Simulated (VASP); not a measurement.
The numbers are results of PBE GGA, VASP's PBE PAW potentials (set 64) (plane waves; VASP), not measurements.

VASP ran on this input.

**POSCAR**
```
Al35N36
1
    4.6932676572    -8.1289780179     0.0000000000
    4.6932676572     8.1289780179     0.0000000000
    0.0000000000     0.0000000000    10.0192026156
Al N
35 36
Direct
  0.2219902913   0.1107273286   0.2480944895
  0.1104212328   0.2208313367   0.9986012902
  0.2218193148   0.1100100383   0.7510371148
  0.1128037860   0.2176636253   0.5034653815
  0.2214786478   0.4445474843   0.2452448254
  0.1102612988   0.5559150953   0.9987409288
  0.2170145008   0.4417742515   0.7506412811
  0.1106298697   0.5589706365   0.5024968753
  0.2216717926   0.7777340945   0.2479398459
  0.1107974016   0.8886091994   0.0001136023
  0.2216823486   0.7777379463   0.7506985841
  0.1111390614   0.8882469274   0.4991208921
  0.5552049819   0.1110695115   0.2476557804
  0.4436369520   0.2207144468   0.9986142835
  0.5555846764   0.1109471656   0.7502161630
  0.4400239051   0.2182462172   0.5024777046
  0.5552802713   0.4442014914   0.2449639611
  0.4444159269   0.5551391894   0.9972778410
  0.5579030496   0.4415122885   0.7503793080
  0.5549819970   0.7780994691   0.2451509901
  0.4434465345   0.8891429792   0.9987435073
  0.5576343890   0.7824233566   0.7507228494
  0.4404834064   0.8887822566   0.5024590965
  0.8883233461   0.1111556923   0.2467811191
  0.7773817200   0.2220599130   0.9995538219
  0.8883260448   0.1110721965   0.7506493918
  0.7769922157   0.2223634950   0.4999943940
  0.8883699538   0.4442570374   0.2476246109
  0.7787515183   0.5558393914   0.9985842870
  0.8884462492   0.4437770092   0.7502145502
  0.7811710787   0.5593398551   0.5024519275
  0.8887090501   0.7774727657   0.2480917556
  0.7787079270   0.8890588369   0.9985725835
  0.8894243767   0.7776102384   0.7510169558
  0.7817804678   0.8866490034   0.5034437509
  0.2215965635   0.1096792561   0.4411641037
  0.1105823312   0.2211057779   0.1900492659
  0.2216225572   0.1102601420   0.9416772186
  0.1104914706   0.2208046256   0.6925693677
  0.1909474317   0.4277904399   0.4337778385
  0.1104436747   0.5561362221   0.1900670938
  0.2206642434   0.4435364609   0.9429064406
  0.1105387893   0.5557883260   0.6920844467
  0.2220841487   0.7773620803   0.4410539959
  0.1106693886   0.8887490195   0.1917434460
  0.2216505603   0.7777572455   0.9414900739
  0.1109066534   0.8885053037   0.6913580352
  0.5555332473   0.1118083442   0.4406527354
  0.4433703048   0.2212731088   0.1897936205
  0.5554792307   0.1107979704   0.9412499471
  0.4434411098   0.2209080645   0.6921210750
  0.5692313383   0.4302077631   0.4330942703
  0.4441443880   0.5553714856   0.1907524518
  0.5559828997   0.4434327938   0.9425960436
  0.4442391337   0.5551860748   0.7190664188
  0.5716723426   0.8084954101   0.4336507540
  0.4432570439   0.8889914522   0.1900541612
  0.5559555911   0.7788854036   0.9429527798
  0.4436714608   0.8888531867   0.6920905878
  0.8881100160   0.1113325595   0.4399386131
  0.7773761404   0.2221347743   0.1914254448
  0.8884686018   0.1110264166   0.9416771930
  0.7775082361   0.2218505435   0.6912096794
  0.8875836305   0.4438470435   0.4406170431
  0.7782371374   0.5561328165   0.1897676469
  0.8886101531   0.4439245851   0.9412645907
  0.7785304126   0.5559672275   0.6921228831
  0.8896761935   0.7777919404   0.4411728018
  0.7784260489   0.8888965276   0.1900006190
  0.8892035347   0.7778265523   0.9416423754
  0.7785944074   0.8889452855   0.6925611935
```

### KPOINTS
```
Automatic mesh
0
Gamma
1 1 1
0 0 0
```

INCAR:
```
GGA  =  PE
ISYM  =  0
SYSTEM  =  Al35N36
NUPDOWN  =  1
EDIFF  =  1E-6   # SCF stop (eV)
LASPH  =  .True.   # aspherical one-centre terms
LORBIT  =  11   # lm-projected
MAGMOM  =  71*0.0141
NELMIN  =  4
PREC  =  Normal
NELECT  =  283.0
SIGMA  =  0.05
LHYPERFINE  =  .True.
LCHARG  =  .False.
ISMEAR  =  0
ALGO  =  Fast   # Davidson, then RMM-DIIS
LREAL  =  Auto
NELM  =  100   # most electronic steps
LWAVE  =  .True.
ISPIN  =  2   # spin-polarised
ENCUT  =  400
```

POTCAR, in this order: Al N (PBE.64 set). Program: vasp_gam. Read from the step before: WAVECAR.

Output

File OSZICAR:
```
       N       E                     dE             d eps       ncg     rms          rms(c)
DAV:   1    -0.532049353580E+03   -0.53205E+03   -0.58542E-04  1072   0.548E-02    0.814E-02
RMM:   2    -0.532049494152E+03   -0.14057E-03   -0.79664E-04   826   0.378E-02    0.158E-01
RMM:   3    -0.532049272398E+03    0.22175E-03   -0.29321E-04   742   0.297E-02    0.627E-02
RMM:   4    -0.532049248318E+03    0.24080E-04   -0.57533E-05   785   0.148E-02    0.440E-02
RMM:   5    -0.532049232630E+03    0.15688E-04   -0.11184E-05   740   0.749E-03    0.308E-02
RMM:   6    -0.532049218174E+03    0.14456E-04   -0.28368E-05   852   0.101E-02    0.938E-03
RMM:   7    -0.532049222461E+03   -0.42878E-05   -0.52265E-06   702   0.596E-03    0.277E-03
RMM:   8    -0.532049222835E+03   -0.37351E-06   -0.20838E-06   589   0.302E-03
   1 F= -.53204922E+03 E0= -.53204857E+03  d E =-.129966E-02  mag=     1.0000
```

**OUTCAR**
```
------------------------ aborting loop because EDIFF is reached ----------------------------------------
  FORCE on cell =-STRESS in cart. coord.  units (eV):
  Direction    XX          YY          ZZ          XY          YZ          ZX
  --------------------------------------------------------------------------------------
  Total      -25.1217741    -20.5809934    -36.7529494     -0.0032920     -0.0832383     -0.0025924
  in kB      -52.6485556    -43.1322872    -77.0244049     -0.0068991     -0.1744454     -0.0054331
  external PRESSURE =     -57.6017493 kB  Pullay stress =       0.0000000 kB
  volume of cell :      764.49
      direct lattice vectors                 reciprocal lattice vectors
     4.693267657 -8.128978018  0.000000000     0.106535582 -0.061508347  0.000000000
     4.693267657  8.128978018  0.000000000     0.106535582  0.061508347  0.000000000
     0.000000000  0.000000000 10.019202616     0.000000000  0.000000000  0.099808342
 POSITION                                       TOTAL-FORCE (eV/Angst)
 -----------------------------------------------------------------------------------
      1.56153     -0.90445      2.48571         0.000009     -0.000047      0.004583
      1.55466      0.89752     10.00519        -0.008328      0.000062      0.007067
      1.55736     -0.90890      7.52479        -0.002843     -0.000856     -0.010287
      1.55097      0.85240      5.04432        -0.005266     -0.009985      0.004588
      3.12584      1.81332      2.45716        -0.009807      0.000957      0.000745
      3.12654      3.62271     10.00659        -0.002098      0.009946      0.002029
      3.09187      1.82707      7.52083        -0.002374      0.000186     -0.002845
      3.14261      3.64455      5.03462        -0.006819     -0.003021     -0.004395
      4.69048      4.52022      2.48416        -0.004332     -0.008089      0.005691
      4.69048      6.32282      0.00114         0.002181     -0.005175      0.007385
      4.69055      4.52016      7.52140         0.000413     -0.007027     -0.009922
      4.69039      6.31709      5.00079         0.000186     -0.008986     -0.001415
      3.12700     -3.61037      2.48131         0.007943      0.004189      0.006252
      3.11798     -1.81213     10.00532        -0.007516     -0.007151      0.005709
      3.12821     -3.61445      7.51657         0.006689      0.000572      0.000112
      3.08944     -1.80283      5.03443        -0.001695     -0.004778     -0.011316
      4.69084     -0.90296      2.45434         0.004059     -0.003950      0.013313
      4.69118      0.90007      9.99193        -0.004519      0.009277      0.003408
      4.69052     -0.94614      7.51820        -0.000854     -0.004380     -0.003160
      6.25651      1.81372      2.45622         0.003919     -0.006296      0.000780
      6.25420      3.62306     10.00661         0.007975      0.010413      0.001724
      6.28925      1.82730      7.52164         0.004709     -0.002725     -0.006201
      6.23860      3.64421      5.03424         0.002079     -0.001423     -0.000410
      4.69082     -6.31758      2.47255         0.003774      0.000322     -0.000373
      4.69065     -4.51420     10.01473        -0.004047      0.003357     -0.001818
      4.69044     -6.31828      7.52091         0.001542      0.002482     -0.003615
      4.69024     -4.50856      5.00955         0.003102      0.006751     -0.004703
      6.25438     -3.61018      2.48100        -0.001548      0.002260      0.011263
      6.26359     -1.81205     10.00502         0.003803     -0.009935      0.006832
      6.25248     -3.61471      7.51655        -0.005301      0.000573     -0.001172
      6.29138     -1.80326      5.03417         0.001824     -0.000227     -0.001741
      7.81984     -0.90424      2.48568        -0.001544     -0.004675      0.007363
      7.82728      0.89704     10.00490         0.009863      0.007927      0.007523
      7.82384     -0.90893      7.52459         0.001526     -0.000688     -0.013413
      7.83039      0.85247      5.04410         0.002904     -0.008750      0.009154
      1.55477     -0.90977      4.42011        -0.002759     -0.008862      0.000200
      1.55670      0.89844      1.90414         0.005601     -0.002867     -0.005981
      1.55761     -0.90526      9.43485         0.000304      0.003320     -0.001122
      1.55486      0.89673      6.93899        -0.007078     -0.001078      0.003535
      2.90390      1.92529      4.34611        -0.000967     -0.001469     -0.004454
      3.12844      3.62302      1.90432         0.000402      0.002152     -0.002565
      3.11727      1.81172      9.44717        -0.003266      0.003602      0.001405
      3.12725      3.61942      6.93413        -0.006803     -0.003221      0.003397
      4.69067      4.51384      4.41901        -0.001594      0.001773      0.000796
      4.69054      6.32499      1.92112         0.001994     -0.001897     -0.009089
      4.69049      4.52058      9.43298        -0.002719     -0.000671      0.005850
      4.69051      6.32108      6.92686         0.002150     -0.002483     -0.002606
      3.13201     -3.60703      4.41499         0.004153      0.004023     -0.003311
      3.11935     -1.80542      1.90158        -0.000212     -0.002325     -0.005395
      3.12702     -3.61480      9.43057         0.015848     -0.002466     -0.003762
      3.11797     -1.80897      6.93450        -0.004453     -0.003484      0.002145
      4.69064     -1.13012      4.33926        -0.003439      0.019131      0.005335
      4.69100      0.90416      1.91119         0.000347      0.015847      0.000526
      4.69053     -0.91492      9.44406         0.005293     -0.000727      0.008326
      4.69057      0.90189      7.20447         0.001665      0.002258      0.013360
      6.47750      1.92513      4.34483         0.005102      0.001888      0.004345
      6.25260      3.62337      1.90419         0.005294      0.003605     -0.002240
      6.26477      1.81219      9.44763         0.002447     -0.002987      0.000845
      6.25389      3.61887      6.93420         0.002157      0.006750     -0.001011
      4.69065     -6.31441      4.40783        -0.000980      0.008680     -0.004422
      4.69097     -4.51354      1.91793        -0.007922      0.007983     -0.012820
      4.69090     -6.31981      9.43485        -0.000828      0.011031     -0.007746
      4.69026     -4.51693      6.92537         0.002400     -0.004954      0.000965
      6.24876     -3.60712      4.41463        -0.000880      0.002616      0.001244
      6.26256     -1.80548      1.90132        -0.006085      0.000396     -0.005462
      6.25394     -3.61484      9.43072        -0.010487     -0.002391     -0.007626
      6.26315     -1.80921      6.93452         0.001633     -0.001396      0.002302
      7.82587     -0.90950      4.42020         0.006696     -0.015925     -0.001239
      7.82519      0.89801      1.90365        -0.003175      0.005342     -0.004921
      7.82382     -0.90538      9.43451        -0.003159      0.003807     -0.002991
      7.82621      0.89704      6.93891         0.003710     -0.006113      0.005452
 -----------------------------------------------------------------------------------
    total drift:                               -0.003777     -0.023255     -0.064770
  FREE ENERGIE OF THE ION-ELECTRON SYSTEM (eV)
  ---------------------------------------------------
  free  energy   TOTEN  =      -532.0492228349 eV

  energy  without entropy=     -532.0479231748  energy(sigma->0) =     -532.04857300

 total charge

# of ion       s       p       d       tot
------------------------------------------
    1        0.358   0.429   0.000   0.787
    2        0.360   0.433   0.000   0.792
    3        0.359   0.431   0.000   0.790
    4        0.365   0.439   0.000   0.804
    5        0.359   0.432   0.000   0.791
    6        0.360   0.432   0.000   0.792
    7        0.360   0.436   0.000   0.796
    8        0.364   0.439   0.000   0.803
    9        0.358   0.429   0.000   0.787
   10        0.359   0.431   0.000   0.790
   11        0.359   0.431   0.000   0.790
   12        0.361   0.431   0.000   0.792
   13        0.358   0.427   0.000   0.785
...
```
(Selected blocks of OUTCAR.)

At this cut-off the stress carries a Pulay error, which pulls relaxed volumes low. The cell is charged, with a uniform compensating background, so its total energy and pressure hold spurious terms and are uncorrected here. The total spin moment was held at 1 μB (NUPDOWN); higher-spin states, which cation vacancies in nitrides can favour, were not compared in this run. The supercell is sampled at Γ alone, which is coarse: total energies, pressure and levels can be off, energies of defects by several tenths of an eV.

The cell is a supercell with a defect, built from AlN (wurtzite): vac_Al, charge +2.
